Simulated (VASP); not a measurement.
VASP input:

### POSCAR
```
Be
1
    1.1679000000    -2.0228620000     0.0000000000
    1.1679000000     2.0228620000     0.0000000000
    0.0000000000     0.0000000000     3.6516000000
Be
2
Direct
  0.3333330000   0.6666670000   0.2500000000
  0.6666670000   0.3333330000   0.7500000000
```

**INCAR**
```
SYSTEM = Be
PREC = Accurate
ENCUT = 180
EDIFF = 1E-6
NELM = 100
ALGO = Normal
LREAL = .FALSE.
LASPH = .TRUE.
ISMEAR = 1
SIGMA = 0.1
GGA = PE
LWAVE = .FALSE.
LCHARG = .FALSE.
ISIF = 3
IBRION = 2
NSW = 40
EDIFFG = -0.01
```

### KPOINTS
```
Automatic mesh
0
Gamma
13 13 8
0 0 0
```

POTCAR, in this order: Be (PBE.64 set). Program: vasp_std.

Output of the run:

File standard output:
```
...
   1 F= -.74105822E+01 E0= -.74105002E+01  d E =-.741058E+01
 curvature:   0.00 expect dE= 0.000E+00 dE for cont linesearch  0.000E+00
 trial: gam= 0.00000 g(F)=  0.269E-45 g(S)=  0.116E+00 ort = 0.000E+00 (trialstep = 0.100E+01)
 search vector abs. value=  0.116E+00
 bond charge predicted
       N       E                     dE             d eps       ncg     rms          rms(c)
DAV:   1    -0.747802858852E+01   -0.67446E-01   -0.17096E-01  1344   0.346E+00    0.166E-01
DAV:   2    -0.747703049422E+01    0.99809E-03   -0.27689E-04  1752   0.164E-01    0.105E-01
DAV:   3    -0.747651628643E+01    0.51421E-03   -0.14749E-04  1314   0.129E-01    0.594E-03
DAV:   4    -0.747650651029E+01    0.97761E-05   -0.14438E-06  1482   0.121E-02    0.172E-03
DAV:   5    -0.747650516881E+01    0.13415E-05   -0.23968E-07   816   0.494E-03    0.912E-05
DAV:   6    -0.747650520587E+01   -0.37053E-07   -0.36322E-09   672   0.611E-04
   2 F= -.74765052E+01 E0= -.74764653E+01  d E =-.659231E-01
 trial-energy change:   -0.065923  1 .order   -0.063799   -0.116155   -0.011443
 step:   1.0964(harm=  1.1093)  dis= 0.00000  next Energy=    -7.477059 (dE=-0.665E-01)
 bond charge predicted
       N       E                     dE             d eps       ncg     rms          rms(c)
DAV:   1    -0.747711445845E+01   -0.60929E-03   -0.16022E-03  1344   0.343E-01    0.164E-02
DAV:   2    -0.747710710229E+01    0.73562E-05   -0.27530E-06  1752   0.161E-02    0.103E-02
DAV:   3    -0.747710502845E+01    0.20738E-05   -0.15367E-06  1302   0.133E-02    0.610E-04
DAV:   4    -0.747710476994E+01    0.25851E-06   -0.16201E-08   654   0.130E-03
   3 F= -.74771048E+01 E0= -.74770690E+01  d E =-.665226E-01
 curvature:  -0.55 expect dE=-0.370E-03 dE for cont linesearch -0.111E-05
 ZBRENT: extrapolating
 opt :   1.1183  next Energy=    -7.477106 (dE=-0.665E-01)
 bond charge predicted
       N       E                     dE             d eps       ncg     rms          rms(c)
DAV:   1    -0.747708762195E+01    0.17406E-04   -0.82338E-05  1356   0.779E-02    0.375E-03
DAV:   2    -0.747708769176E+01   -0.69809E-07   -0.14106E-07  1464   0.365E-03
   4 F= -.74770877E+01 E0= -.74770529E+01  d E =-.665055E-01
 curvature:  -0.51 expect dE=-0.378E-03 dE for cont linesearch -0.184E-04
 ZBRENT: bracketing found
 ZBRENT: accuracy reached
 trial: gam= 0.02397 g(F)=  0.124E-44 g(S)=  0.740E-03 ort =-0.204E-02 (trialstep = 0.102E+01)
 search vector abs. value=  0.708E-03
 bond charge predicted
       N       E                     dE             d eps       ncg     rms          rms(c)
DAV:   1    -0.747749655285E+01   -0.40893E-03   -0.39550E-03  1590   0.391E-01    0.213E-02
DAV:   2    -0.747749363074E+01    0.29221E-05   -0.14007E-05  1338   0.292E-02    0.129E-02
DAV:   3    -0.747749076365E+01    0.28671E-05   -0.17289E-06  1380   0.722E-03    0.206E-04
DAV:   4    -0.747749078586E+01   -0.22210E-07   -0.18552E-08   714   0.118E-03
   5 F= -.74774908E+01 E0= -.74775165E+01  d E =-.403094E-03
 trial-energy change:   -0.000403  1 .order   -0.000398   -0.000707   -0.000090
 step:   1.1653(harm=  1.1726)  dis= 0.00000  next Energy=    -7.477497 (dE=-0.409E-03)
 bond charge predicted
       N       E                     dE             d eps       ncg     rms          rms(c)
DAV:   1    -0.747749707467E+01   -0.63110E-05   -0.75869E-05  1590   0.542E-02    0.311E-03
DAV:   2    -0.747749702783E+01    0.46837E-07   -0.26988E-07  1110   0.406E-03
   6 F= -.74774970E+01 E0= -.74775299E+01  d E =-.409336E-03
 curvature:  -0.60 expect dE=-0.242E-04 dE for cont linesearch -0.169E-08
 trial: gam=-0.01727 g(F)=  0.233E-45 g(S)=  0.403E-04 ort = 0.141E-05 (trialstep = 0.105E+01)
 search vector abs. value=  0.404E-04
 bond charge predicted
       N       E                     dE             d eps       ncg     rms          rms(c)
DAV:   1    -0.747751861921E+01   -0.21545E-04   -0.62213E-05  1362   0.677E-02    0.322E-03
DAV:   2    -0.747751772295E+01    0.89626E-06   -0.10698E-07  1416   0.316E-03
   7 F= -.74775177E+01 E0= -.74775501E+01  d E =-.206951E-04
 trial-energy change:   -0.000021  1 .order   -0.000021   -0.000042    0.000001
 step:   1.0386(harm=  1.0386)  dis= 0.00000  next Energy=    -7.477518 (dE=-0.209E-04)
 reached required accuracy - stopping structural energy minimisation
```

**OUTCAR**
```
------------------------ aborting loop because EDIFF is reached ----------------------------------------
  FORCE on cell =-STRESS in cart. coord.  units (eV):
  Direction    XX          YY          ZZ          XY          YZ          ZX
  --------------------------------------------------------------------------------------
  Total       -0.0002794     -0.0002794     -0.0003480      0.0000000      0.0000000     -0.0000000
  in kB       -0.0287702     -0.0287702     -0.0358403      0.0000000      0.0000000     -0.0000000
  external PRESSURE =      -0.0311269 kB  Pullay stress =       0.0000000 kB
  volume of cell :       15.56
      direct lattice vectors                 reciprocal lattice vectors
     1.127123099 -1.952234350  0.000000000     0.443607269 -0.256116793  0.000000000
     1.127123099  1.952234350  0.000000000     0.443607269  0.256116793  0.000000000
    -0.000000000  0.000000000  3.535262150    -0.000000000  0.000000000  0.282864455
 POSITION                                       TOTAL-FORCE (eV/Angst)
 -----------------------------------------------------------------------------------
      1.12712      0.65075      0.88382         0.000000     -0.000000      0.000000
      1.12712     -0.65075      2.65145        -0.000000      0.000000      0.000000
 -----------------------------------------------------------------------------------
    total drift:                                0.000000     -0.000004      0.000005
  FREE ENERGIE OF THE ION-ELECTRON SYSTEM (eV)
  ---------------------------------------------------
  free  energy   TOTEN  =        -7.4775177229 eV

  energy  without entropy=       -7.4776148795  energy(sigma->0) =       -7.47755011

 reached required accuracy - stopping structural energy minimisation
```
(Selected blocks of OUTCAR.)

Q: From input and log, find the fault in this run and mend it.

A: The cause: ENCUT is too low for a cell relaxation, so Pulay stress biases the volume. The run ends without an error. Against the sound run, the energy per atom (σ→0) rises by 0.026 eV/atom; the volume shrinks by 1.7 %. To mend it, set ENCUT = 400. Both runs keep the plane-wave set of their start cell while the volume changes, so restart from the relaxed cell for final values.

The mended run (PBE GGA, plane waves, VASP's PBE PAW potentials (set 64)) converges, and its OSZICAR ends with
```
   6 F= -.75301699E+01 E0= -.75301815E+01  d E =-.274543E-03
```

The crystal is elemental Be in the hcp structure.
